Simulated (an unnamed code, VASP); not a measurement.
# As (ladder As chain): VASP beside the unnamed code, part 2 of 2

Aim: how closely do two programs agree when they are given the same cell, functional and k mesh? Of the first pair: The structure shown is the start of the unnamed-code relaxation below; VASP solves that cell, so the two are compared at the walk's first step.

VASP 6.6.1 and the unnamed code.

So far: The structure; the unnamed code: relaxation, PBE; VASP: single point, PBE, start cell, pair 1.

## (3) VASP: single point, PBE, start cell, pair 1 (continued)

Level of this step: PBE, zero-moment start; plane waves and PAW (As) (VASP).

Numbers of over 12 decimals in the logs are rounded to 6 here.

From OUTCAR (step 3):

```text
ion  position               nearest neighbor table
   1  0.389  0.500  0.000-   2 2.31   2 2.31
   2  0.611  0.500  0.500-   1 2.31   1 2.31

  LATTYP: Found a simple orthorhombic cell.
 ALAT       =     2.3288300000
 B/A-ratio  =     3.2205012818
 C/A-ratio  =     3.8646015381

 Subroutine GETGRP returns: Found  8 space group operations
 (whereof  4 operations were pure point group operations)

The static configuration has the point symmetry C_2v.
 The point group associated with its full space group is D_2h.

 Found     18 irreducible k-points:

   k-points           NKPTS =     18   k-points in BZ     NKDIM =     18   number of bands    NBANDS=     12

   dimension x,y,z NGX =    60 NGY =   50 NGZ =   16
   dimension x,y,z NGXF=   120 NGYF=  100 NGZF=   32

   ENCUT  =  400.0 eV  29.40 Ry    5.42 a.u.  14.68 12.23  3.80*2*pi/ulx,y,z

   NELECT =      10.0000    total number of electrons

 k-points in reciprocal lattice and weights: Automatic mesh
   0.00000000  0.00000000  0.00000000       0.029
   0.00000000  0.00000000  0.02857143       0.057
   0.00000000  0.00000000  0.05714286       0.057
   0.00000000  0.00000000  0.08571429       0.057
   0.00000000  0.00000000  0.11428571       0.057
   0.00000000  0.00000000  0.14285714       0.057
   0.00000000  0.00000000  0.17142857       0.057
   0.00000000  0.00000000  0.20000000       0.057
   0.00000000  0.00000000  0.22857143       0.057
[...]
0.00000000  0.00000000  0.45714286       0.057
   0.00000000  0.00000000  0.48571429       0.057

 average (electrostatic) potential at core
       1 -56.9262       2 -56.9262

 E-fermi :  -1.6281

 spin component 1
 k-point     1 :       0.0000    0.0000    0.0000
  band No.  band energies     occupation
      1     -18.3879      1.00000
      2     -13.1642      1.00000
      3      -6.7107      1.00000
      4      -6.7010      1.00000
      5      -2.9811      1.00000
      6       0.7290      0.00000
      7       1.0774      0.00000
      8       2.2296      0.00000
      9       3.2527      0.00000
     10       3.4560      0.00000
    ...

 k-point     2 :       0.0000    0.0000    0.0286
  band No.  band energies     occupation
      1     -18.3651      1.00000
      2     -13.1424      1.00000
      3      -6.6872      1.00000
      4      -6.6779      1.00000
      5      -2.9590      1.00000
      6       0.7493      0.00000
      7       1.0994      0.00000
      8       2.2521      0.00000
      9       3.2750      0.00000
     10       3.4770      0.00000
    ...

 k-point     3 :       0.0000    0.0000    0.0571
  band No.  band energies     occupation
      1     -18.2966      1.00000
      2     -13.0770      1.00000
      3      -6.6166      1.00000
      4      -6.6086      1.00000
      5      -2.8928      1.00000
      6       0.8098      0.00000
      7       1.1653      0.00000
      8       2.3196      0.00000
      9       3.3419      0.00000
     10       3.5383      0.00000
    ...

 k-point     4 :       0.0000    0.0000    0.0857
  band No.  band energies     occupation
      1     -18.1823      1.00000
      2     -12.9679      1.00000
      3      -6.4992      1.00000
      4      -6.4932      1.00000
      5      -2.7828      1.00000
      6       0.9099      0.00000
      7       1.2748      0.00000
      8       2.4319      0.00000
      9       3.4534      0.00000
     10       3.6253      0.00000
    ...

 k-point     5 :       0.0000    0.0000    0.1143
  band No.  band energies     occupation
      1     -18.0223      1.00000
      2     -12.8149      1.00000
      3      -6.3354      1.00000
      4      -6.3322      1.00000
      5      -2.6298      1.00000
      6       1.0477      0.00000
      7       1.4275      0.00000
      8       2.5889      0.00000
      9       3.2652      0.00000
     10       3.6095      0.00000
    ...

 k-point     6 :       0.0000    0.0000    0.1429
  band No.  band energies     occupation
      1     -17.8163      1.00000
      2     -12.6181      1.00000
      3      -6.1257      1.00000
      4      -6.1256      1.00000
      5      -2.4347      1.00000
      6       1.2130      0.00000
      7       1.6223      0.00000
      8       2.0664      0.00000
      9       2.7901      0.00000
     10       3.8101      0.00000
    ...

  Total        9.2013603      0.1828201     14.9768773      0.0000000      0.0000000      0.0000000
  in kB       93.7823386      1.8633433    152.6477101      0.0000000      0.0000000      0.0000000
  external PRESSURE =      82.7644640 kB  Pullay stress =       0.0000000 kB

  energy-cutoff  :      400.00
  volume of cell :      157.20
      direct lattice vectors                 reciprocal lattice vectors
     9.000000000  0.000000000  0.000000000     0.111111111  0.000000000  0.000000000
     0.000000000  7.500000000  0.000000000     0.000000000  0.133333333  0.000000000
     0.000000000  0.000000000  2.328830000     0.000000000  0.000000000  0.429400171

 POSITION                                       TOTAL-FORCE (eV/Angst)
 -----------------------------------------------------------------------------------
      3.50516      3.75000      0.00000        -4.674579      0.000000      0.000000
      5.49484      3.75000      1.16441         4.674579      0.000000      0.000000
 -----------------------------------------------------------------------------------
    total drift:                               -0.000000     -0.000000     -0.000000

  FREE ENERGIE OF THE ION-ELECTRON SYSTEM (eV)
  ---------------------------------------------------
  free  energy   TOTEN  =        -6.4470731025 eV

  energy  without entropy=       -6.4366316444  energy(sigma->0) =       -6.44185237

 total charge
# of ion       s       p       d       tot
------------------------------------------
    1        1.312   1.485   0.108   2.904
    2        1.312   1.485   0.108   2.904
--------------------------------------------------
tot          2.625   2.969   0.215   5.809

 magnetization (x)
# of ion       s       p       d       tot
------------------------------------------
    1       -0.000  -0.000   0.000  -0.000
    2       -0.000  -0.000   0.000  -0.000
--------------------------------------------------
tot         -0.000  -0.000   0.000  -0.000

[... 6 further parts left out ...]
```

## (4) Side by side

Known differences besides the potentials themselves: the data sets hold 30 valence electrons in the unnamed code (on its default PAW (the set named soft_2) files) and 10 in VASP; the cutoff is 420 eV in the unnamed code and 400 eV in VASP. Total energies have different zeros and are not compared.

Forces (eV/Å; atoms numbered as in POSCAR):

```
atom       unnamed x, y, z          VASP x, y, z
 As1  -4.476, 0.000, 0.000  -4.675, 0.000, 0.000
 As2   4.476, 0.000, 0.000   4.675, 0.000, 0.000
```

The forces differ by 114 meV/Å r.m.s., which is 4.2 % of the r.m.s. force of 2.699 eV/Å (both taken over all components). Moments aren't recorded for both runs of this pair, so they may hold unlike magnetic states.

## (5) the unnamed code: relaxation, PBE

This run makes the geometry at which the two programs are then compared. The cell compared in this pair holds 174.57 Å³, against 157.20 Å³ for the pair before.

The structure compared here is the end of the unnamed-code relaxation.

This is the run of step 2 again, met here at its other cell.

## (6) VASP: single point, PBE, cell relaxed in part, pair 2

The same cell, functional, mesh and smearing now go to VASP, with its own data sets.

INCAR

```
SYSTEM = As
PREC = Accurate
ENCUT = 500
EDIFF = 1E-06
NELM = 200
ISMEAR = -1
SIGMA = 0.05
LREAL = .FALSE.
ALGO = Normal
GGA = PE
NBANDS = 12
ISPIN = 2
MAGMOM = -0 -0
LORBIT = 11
LWAVE = .FALSE.
LCHARG = .FALSE.
ISIF = 2
LASPH = .TRUE.
GGA_COMPAT = .FALSE.
```

POSCAR

```
As
1.0
    9.0000000000      0.0000000000      0.0000000000
    0.0000000000      7.5000000000      0.0000000000
    0.0000000000      0.0000000000      2.5862770129
As
2
Direct
    0.3743927252      0.5000000000      0.0000000000
    0.6256072748      0.5000000000      0.5000000000
```

KPOINTS

```
Automatic mesh
0
Gamma
1 1 35
0 0 0
```

PAW data sets: As (PBE family, release 64).

Run with:

```
$ mpirun -np 1 vasp_std
```

Log:

```text
[... set-up lines as in an earlier step ...]
 entering main loop
       N       E                     dE             d eps       ncg     rms          rms(c)
DAV:   1     0.483583343863E+02    0.48358E+02   -0.31424E+03   864   0.561E+02
DAV:   2    -0.338228757140E+01   -0.51741E+02   -0.45666E+02  1296   0.914E+01
DAV:   3    -0.764483511162E+01   -0.42625E+01   -0.41786E+01  1104   0.326E+01
DAV:   4    -0.772915421628E+01   -0.84319E-01   -0.84280E-01   988   0.535E+00
[...]
DAV:  14    -0.767740997174E+01   -0.39015E-04   -0.45658E-06   888   0.122E-02    0.118E-03
DAV:  15    -0.767741416876E+01   -0.41970E-05   -0.39504E-07   852   0.394E-03    0.598E-04
DAV:  16    -0.767741500784E+01   -0.83908E-06   -0.82703E-08   776   0.192E-03
   1 F= -.76774150E+01 E0= -.76739436E+01  d E =-.694277E-02  mag=    -0.0000
```

OUTCAR, selected parts (step 6):

```text
  Total       -0.0849913      0.2407030      0.0907997      0.0000000      0.0000000      0.0000000
  in kB       -0.7800213      2.2090897      0.8333281      0.0000000      0.0000000      0.0000000
  external PRESSURE =       0.7541322 kB  Pullay stress =       0.0000000 kB

 POSITION                                       TOTAL-FORCE (eV/Angst)
 -----------------------------------------------------------------------------------
      3.36953      3.75000      0.00000        -0.039534      0.000000      0.000000
      5.63047      3.75000      1.29314         0.039534      0.000000      0.000000
 -----------------------------------------------------------------------------------
    total drift:                                0.000000     -0.000000     -0.000000

  FREE ENERGIE OF THE ION-ELECTRON SYSTEM (eV)
  ---------------------------------------------------
  free  energy   TOTEN  =        -7.6774150078 eV

  energy  without entropy=       -7.6704722414  energy(sigma->0) =       -7.67394362

 magnetization (x)
# of ion       s       p       d       tot
------------------------------------------
    1        0.000   0.000  -0.000   0.000
    2        0.000   0.000  -0.000   0.000
--------------------------------------------------
tot          0.000   0.000  -0.000   0.000

[... 1 part as in an earlier step ...]

[... 2 further parts left out ...]
[key lines of the parts left out:]
E-fermi :  -2.1927
```

## (7) Comparison

What differs besides the data sets and the points named for the pairs above, as far as they apply: the data sets hold 30 valence electrons in the unnamed code (on its default PAW (the set named soft_2) files) and 10 in VASP; the cutoff is 420 eV in the unnamed code and 500 eV in VASP; the unnamed code's pressure holds a Pulay correction, VASP's none. Total energies have different zeros and are not compared.

Compared:

| quantity | unnamed code | VASP | difference |
| --- | --- | --- | --- |
| pressure (GPa) | 0.02 | 0.08 | -0.05 |

Forces (eV/Å; atoms numbered as in POSCAR):

| atom | unnamed code x, y, z | VASP x, y, z |
| --- | --- | --- |
| As1 | -0.001, 0.000, 0.000 | -0.040, 0.000, 0.000 |
| As2 | 0.001, 0.000, 0.000 | 0.040, 0.000, 0.000 |

The forces differ by 22 meV/Å r.m.s., where the r.m.s. force is 0.001 eV/Å in the unnamed code and 0.023 eV/Å in VASP: the atoms lie near their places of rest in the unnamed code, so a percentage would say little (all taken over all components).

## (8) Results

```
r.m.s. force difference (single point, PBE, start cell, pair 1)           : 4.2 % of the r.m.s. force
r.m.s. force difference (single point, PBE, cell relaxed in part, pair 2) : 22 meV/Å
```

**Reading.** The r.m.s. force difference is 22 meV/Å (single point, PBE, cell relaxed in part, pair 2), beyond the 12 meV/Å picked in this series as the mark of a large difference. The data sets hold unlike numbers of valence electrons (30 in the unnamed code and 10 in VASP), so part of the differences may come from the potentials. What causes the difference of the single point, PBE, start cell, pair 1 pair stays open here. What causes the difference of the single point, PBE, cell relaxed in part, pair 2 pair stays open here. How closely two codes agree says nothing of how well the functional describes the real material.

[Lines on the potential files, build, host, timing and source positions are cut from VASP's logs without a mark.]

[Logs are printed without paths, hosts, clocks, repeated set-up lines and the standing remarks that a program may print on its own settings, such as how far it seeks lower states.]

[Hosts, paths, dates, database ids (printed as entryN), source tags and the programs' standing remarks are cut or masked in the printed files.]

[VASP runs that did not converge can be left out without a line of their own.]
